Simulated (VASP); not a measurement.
# MgHgSe2 (P-4m2) in VASP: G0W0 quasiparticle levels with r2SCAN

Aim: the G0W0 quasiparticle levels of MgHgSe2 with r2SCAN.

Program: VASP 6.6.1. These are calculated values, not measurements. Logs are shortened: lines on timing, memory, paths and dates and some standing lists are left out, and cuts for length are marked.

**1. The cell of the first run**

It takes space group P-4m2 (No. 115, tetragonal). The conventional cell has a = 4.314 Å, b = 4.314 Å, c = 5.985 Å, α = 90.00°, β = 90.00°, γ = 90.00°. Mg (site symmetry -4m2) has 4 Se at 2.58 Å within 3.4 Å. Within 3.4 Å of Se (site symmetry 2mm) lie 2 Mg at 2.58 Å and 2 Hg at 2.68 Å. Hg (site symmetry -4m2) has 4 Se at 2.68 Å within 3.5 Å.

**2. G0W0 quasiparticle levels, r2SCAN**

File POSCAR:

```
MgHgSe2
1.0
    4.3138610695      0.0000000000      0.0000000000
    0.0000000000      4.3138610695      0.0000000000
    0.0000000000      0.0000000000      5.9854478202
Mg Se Hg
1 2 1
Direct
    0.0000000000      0.0000000000      0.0000000000
    0.0000000000      0.5000000000      0.2354752525
    0.5000000000      0.0000000000      0.7645247475
    0.5000000000      0.5000000000      0.5000000000
```

File INCAR.step1:

```
SYSTEM = MgHgSe2
PREC = Accurate
ENCUT = 500
EDIFF = 1E-8
ISMEAR = 0
SIGMA = 0.01
LREAL = .False.
LASPH = .True.
NELM = 100
ALGO = Normal
LWAVE = .True.
LCHARG = .False.
METAGGA = R2SCAN
LMIXTAU = .True.
```

File INCAR.step2:

```
SYSTEM = MgHgSe2
PREC = Accurate
ENCUT = 500
EDIFF = 1E-8
ISMEAR = 0
SIGMA = 0.01
LREAL = .False.
LASPH = .True.
NELM = 1
ALGO = Exact
LWAVE = .True.
LCHARG = .False.
METAGGA = R2SCAN
LMIXTAU = .True.
NBANDS = 435
LOPTICS = .True.
ISTART = 1
```

File INCAR.step3:

```
SYSTEM = MgHgSe2
PREC = Accurate
ENCUT = 500
EDIFF = 1E-8
ISMEAR = 0
SIGMA = 0.01
LREAL = .False.
LASPH = .True.
ALGO = EVGW0
LWAVE = .False.
LCHARG = .False.
METAGGA = R2SCAN
LMIXTAU = .True.
NELMGW = 1
NBANDS = 435
ENCUTGW = 140.0
NOMEGA = 96
PRECFOCK = Fast
ISTART = 1
NBANDSGW = 25
OMEGAMAX = 30
```

File KPOINTS:

```
regular mesh
0
Gamma
  4 4 2
  0 0 0
```

Potentials or basis: VASP PAW PBE potentials, release 64 (Mg_GW, Se_GW, Hg_sv_GW).

On the command line:

```console
$ cat potpaw_PBE.64/Mg_GW/POTCAR potpaw_PBE.64/Se_GW/POTCAR potpaw_PBE.64/Hg_sv_GW/POTCAR > POTCAR
$ cp INCAR.step1 INCAR
$ mpirun -np 1 vasp_std > vasp.out
$ cp INCAR.step2 INCAR
$ mpirun -np 1 vasp_std > vasp.out
$ cp INCAR.step3 INCAR
$ mpirun -np 1 vasp_std > vasp.out
```

OUTCAR:

```text
SYSTEM = MgHgSe2
   PREC = Accurate
   ENCUT = 500
   EDIFF = 1E-8
   ISMEAR = 0
   LREAL = .False.
   LASPH = .True.
   METAGGA = R2SCAN
   NELMGW = 1
   ENCUTGW = 140.0
   PRECFOCK = Fast
   ISTART = 1

 ion  position               nearest neighbor table
   1  0.000  0.000  0.000-   2 2.58   3 2.58   2 2.58   3 2.58
   2  0.000  0.500  0.235-   1 2.58   1 2.58   4 2.68   4 2.68
   3  0.500  0.000  0.765-   1 2.58   1 2.58   4 2.68   4 2.68
   4  0.500  0.500  0.500-   2 2.68   3 2.68   3 2.68   2 2.68

  LATTYP: Found a simple tetragonal cell.
 ALAT       =     4.3138610695
 C/A-ratio  =     1.3874920225

  Lattice vectors:

 A1 = (   4.3138610695,   0.0000000000,   0.0000000000)
 A2 = (   0.0000000000,   4.3138610695,   0.0000000000)
 A3 = (   0.0000000000,   0.0000000000,   5.9854478202)

Analysis of symmetry for initial positions (statically):
=====================================================================
 Subroutine PRICEL returns:
 Original cell was already a primitive cell.

 Routine SETGRP: Setting up the symmetry group for a
 simple tetragonal supercell.

 Subroutine GETGRP returns: Found  8 space group operations
 (whereof  8 operations were pure point group operations)
 out of a pool of 16 trial point group operations.

The static configuration has the point symmetry D_2d.

Analysis of symmetry for dynamics (positions and initial velocities):
=====================================================================
 Subroutine PRICEL returns:
 Original cell was already a primitive cell.

 Routine SETGRP: Setting up the symmetry group for a
 simple tetragonal supercell.

 Subroutine GETGRP returns: Found  8 space group operations
 (whereof  8 operations were pure point group operations)
 out of a pool of 16 trial point group operations.

The dynamic configuration has the point symmetry D_2d.

 Subroutine INISYM returns: Found  8 space group operations
 (whereof  8 operations are pure point group operations),
 and found     1 'primitive' translations

----------------------------------------------------------------------------------------

                                     Primitive cell

  volume of cell :     111.3856

  direct lattice vectors                    reciprocal lattice vectors
     4.313861069  0.000000000  0.000000000     0.231810896  0.000000000  0.000000000
     0.000000000  4.313861069  0.000000000     0.000000000  0.231810896  0.000000000
     0.000000000  0.000000000  5.985447820     0.000000000  0.000000000  0.167071877

  length of vectors
     4.313861069  4.313861069  5.985447820     0.231810896  0.231810896  0.167071877

  position of ions in fractional coordinates (direct lattice)
     0.000000000  0.000000000  0.000000000
     0.000000000  0.500000000  0.235475253
     0.500000000  0.000000000  0.764524747
     0.500000000  0.500000000  0.500000000

  ion indices of the primitive-cell ions
   primitive index   ion index
                 1           1
                 2           2
                 3           3
                 4           4

----------------------------------------------------------------------------------------

 KPOINTS: regular mesh

Automatic generation of k-mesh.
 Grid dimensions read from file:
 generate k-points for:    4    4    2

 Generating k-lattice:

  Cartesian coordinates                     Fractional coordinates (reciprocal lattice)
     0.057952724  0.000000000  0.000000000     0.250000000  0.000000000  0.000000000
     0.000000000  0.057952724  0.000000000     0.000000000  0.250000000  0.000000000
     0.000000000  0.000000000  0.083535938     0.000000000  0.000000000  0.500000000

  Length of vectors
     0.057952724  0.057952724  0.083535938

  Shift w.r.t. Gamma in fractional coordinates (k-lattice)
     0.000000000  0.000000000  0.000000000

 Subroutine IBZKPT returns following result:
 ===========================================

 Found     12 irreducible k-points:

 Following reciprocal coordinates:
            Coordinates               Weight
  0.000000  0.000000  0.000000      1.000000
  0.250000  0.000000  0.000000      4.000000
  0.500000  0.000000  0.000000      2.000000
  0.250000  0.250000  0.000000      4.000000
  0.500000  0.250000  0.000000      4.000000
  0.500000  0.500000  0.000000      1.000000
  0.000000  0.000000  0.500000      1.000000
  0.250000  0.000000  0.500000      4.000000
  0.500000  0.000000  0.500000      2.000000
  0.250000  0.250000  0.500000      4.000000
  0.500000  0.250000  0.500000      4.000000
  0.500000  0.500000  0.500000      1.000000
   k-points           NKPTS =     12   k-points in BZ     NKDIM =     32   number of bands    NBANDS=    435
   number of dos      NEDOS =    301   number of ions     NIONS =      4
   total plane-waves  NPLWV =  49152
   dimension x,y,z NGX =    32 NGY =   32 NGZ =   48
   dimension x,y,z NGXF=    64 NGYF=   64 NGZF=   96
   ions per type =               1   2   1
   NGX,Y,Z   is equivalent  to a cutoff of  12.33, 12.33, 13.33 a.u.
   NGXF,Y,Z  is equivalent  to a cutoff of  24.66, 24.66, 26.66 a.u.
 SYSTEM =  MgHgSe2
   PREC   = accura    normal or accurate (medium, high low for compatibility)
   ISTART =      1    job   : 0-new  1-cont  2-samecut
   ICHARG =      0    charge: 1-file 2-atom 10-const
   ISPIN  =      1    spin polarized calculation?
   LNONCOLLINEAR =      F non collinear calculations
   LSORBIT =      F    spin-orbit coupling
   LASPH  =      T    aspherical Exc in radial PAW
   ENCUT  =  500.0 eV  36.75 Ry    6.06 a.u.   7.87  7.87 10.91*2*pi/ulx,y,z
   NELM   =     60;   NELMIN=  2; NELMDL=  0     # of ELM steps
   EDIFF  = 0.1E-07   stopping-criterion for ELM
   LREAL  =      F    real-space projection
   EDIFFG = 0.1E-06   stopping-criterion for IOM
   NSW    =      0    number of steps for IOM
   IBRION =     -1    ionic relax: 0-MD 1-quasi-New 2-CG
   NFREE  =      0    steps in history (QN), initial steepest desc. (CG)
   ISIF   =      0    stress and relaxation
   ISYM   =      3    0-nonsym 1-usesym 2-fastsym
   POTIM  = 0.5000    time-step for ionic-motion
   TEBEG  =    0.0;   TEEND  =   0.0 temperature during run
   PSTRESS=    0.0 pullay stress
   NELECT =      34.0000    total number of electrons
   NUPDOWN=      -1.0000    fix difference up-down
   EMIN   =  10.00;   EMAX   =-10.00  energy-range for DOS
   EFERMI =   0.00;   METHOD = LEGACY
   ISMEAR =     0;   SIGMA  =   0.01  broadening in eV -4-tet -1-fermi 0-gaus
   EFERMI_NEDOS =   21; number of points for ismear=-14 and -15
   IALGO  =     38    algorithm
   IMIX   =      4    mixing-type and parameters
     AMIX     =   0.40;   BMIX     =  1.00
     AMIX_MAG =   1.60;   BMIX_MAG =  1.00
  volume/ion in A,a.u.               =      27.85       187.92
  Fermi-wavevector in a.u.,A,eV,Ry     =   1.102279  2.083005 16.531333  1.215019
  Thomas-Fermi vector in A             =   2.238719
   LORBIT       =      0    0 simple, 1 ext, 2 COOP (PROOUT), +10 PAW based schemes
   METAGGA = R2SCAN    functional components
   LHFCALC =     T    Hartree Fock is set to
   PRECFOCK=fast      Normal, Fast or Accurate (Low or Medium for compatibility)
   ENCUT4O =  -1.0   cutoff for four orbital integrals eV
   NKREDX  =     1    reduce k-point grid by
   NKREDY  =     1    reduce k-point grid by
   NKREDZ  =     1    reduce k-point grid by
   AEXX    =    1.0000 exact exchange contribution
   HFSCREEN=    0.0000 screening length (either q_TF or 0.3 A-1)
   HFSCREENC=   0.0000 screening length for correlation (either q_TF or 0.3 A-1)
   ENCUTFOCK=  -1.0 apply spherical cutoff to Coloumb kernel
   IVDW    =     0    specifies the selected vdW correction
   LEPSILON=     F    determine dielectric tensor
   LRPA    =     F    only Hartree local field effects (RPA)
   LRPAFORCE           =     F    calculate RPA forces
   ENCUTGW             = 140.0    cutoff for response function in eV
   ENCUTGWSOFT         = 112.0    soft cutoff for Coulomb kernel in GW response function in eV
   ENCUTLF             =  -1.0    cutoff for local field effects
   NELMGW              =     1    number of iterations in solving QP/BSE equation
   NELMHF              =     1    number of iterations in the inner HF iteration
   NKREDLFX            =     1    NKREDLFY  =   1   NKREDLFZ  =   1
 non-spin polarized calculation
 Gauss-broadening in eV      SIGMA  =   0.01
  energy-cutoff  :      500.00
  volume of cell :      111.39
 maximum number of plane-waves:      2864
 NGX is ok and might be reduce to    32
  NGX = 18; NGY = 18; NGZ = 24
   NGX = 15   NGY = 15   NGZ = 21
 maximum number of plane-waves:       436
 NGX is ok and might be reduce to    18

 QP shifts <psi_nk| G(iteration)W_0 |psi_nk>: iteration 1
 for sc-GW calculations column KS-energies equals QP-energies in previous step
 and V_xc(KS)=  KS-energies - (<T + V_ion + V_H > + <T+V_H+V_ion>^1  + <V_x>^1)

 k-point   1 :       0.0000    0.0000    0.0000
  band No.  KS-energies  QP-energies   sigma(KS)   V_xc(KS)     V^pw_x(r,r')   Z            occupation Imag(sigma)

      1    -114.7639    -117.3928     -35.3034     -31.6521     -50.6035       0.7200       2.0000       4.9374
      2     -62.5361     -64.7448     -33.0923     -30.0402     -44.4612       0.7236       2.0000       3.3340
      3     -62.5320     -64.7575     -33.0889     -30.0407     -44.4631       0.7301       2.0000       3.3514
      4     -62.5320     -64.7575     -33.0889     -30.0407     -44.4631       0.7301       2.0000       3.3514
      5     -11.4241     -11.3740     -13.1462     -13.2263     -19.7495       0.6250       2.0000       1.2138
      6     -10.7215     -10.6731     -13.8541     -13.9274     -20.1542       0.6609       2.0000       1.1354
[... 17 lines left out ...]
     24      11.2447      11.1960      -9.1069      -9.0411      -4.0944       0.7397       0.0000      -0.3881
     25      12.1431      12.1763      -8.5120      -8.5564      -3.7788       0.7492       0.0000      -0.3343

 k-point   2 :       0.2500    0.0000    0.0000
  band No.  KS-energies  QP-energies   sigma(KS)   V_xc(KS)     V^pw_x(r,r')   Z            occupation Imag(sigma)

      1    -114.7639    -117.3909     -35.3036     -31.6522     -50.6036       0.7194       2.0000       4.9374
      2     -62.5365     -64.7278     -33.0924     -30.0405     -44.4615       0.7180       2.0000       3.3337
      3     -62.5321     -64.7560     -33.0889     -30.0406     -44.4623       0.7295       2.0000       3.3505
      4     -62.5321     -64.7560     -33.0889     -30.0406     -44.4623       0.7295       2.0000       3.3505
      5     -11.2536     -11.2090     -13.3071     -13.3771     -19.8298       0.6369       2.0000       1.1981
      6     -10.7454     -10.6968     -13.8385     -13.9122     -20.1509       0.6589       2.0000       1.1368
[... 17 lines left out ...]
     24      10.3408      10.3382      -8.6609      -8.6574      -4.0802       0.7465       0.0000      -0.2642
[... 260 lines left out ...]
     24       9.7042       9.7445      -8.5374      -8.5919      -4.0518       0.7397       0.0000      -0.2241
     25      10.3896      10.4643      -9.9634     -10.0636      -5.3119       0.7452       0.0000      -0.2785

 k-point  12 :       0.5000    0.5000    0.5000
  band No.  KS-energies  QP-energies   sigma(KS)   V_xc(KS)     V^pw_x(r,r')   Z            occupation Imag(sigma)

      1    -114.7640    -117.3613     -35.3037     -31.6523     -50.6034       0.7113       2.0000       4.9373
      2     -62.5368     -64.7153     -33.0916     -30.0409     -44.4606       0.7141       2.0000       3.3327
      3     -62.5325     -64.7294     -33.0881     -30.0405     -44.4594       0.7209       2.0000       3.3484
      4     -62.5325     -64.7294     -33.0881     -30.0405     -44.4594       0.7209       2.0000       3.3484
      5     -10.7573     -10.7060     -13.8462     -13.9236     -20.1719       0.6618       2.0000       1.1379
      6     -10.7573     -10.7060     -13.8462     -13.9236     -20.1719       0.6618       2.0000       1.1379
[... 17 lines left out ...]
     24       9.3971       9.3454      -8.5072      -8.4391      -4.2235       0.7579       0.0000      -0.2154
     25       9.5559       9.5276      -7.9969      -7.9598      -3.9042       0.7635       0.0000      -0.1690
```

It took 45 min on 1 thread of AMD EPYC 9R45 (Zen 5), shared host; peak memory 2.4 GiB.

Results:

```
Quasiparticle gap                                   : 1.61 eV
Least direct quasiparticle gap                      : 1.61 eV
Band gap of the starting levels on the mesh         : 1.01 eV
Least direct gap of the starting levels on the mesh : 1.01 eV
```

Caveat: the k points lie up to 0.52 Å⁻¹ apart; bands, screening cutoff and mesh are small and nothing is extrapolated, so the quasiparticle values aren't converged; spin-orbit coupling is left out, which moves the levels of the heavy elements.
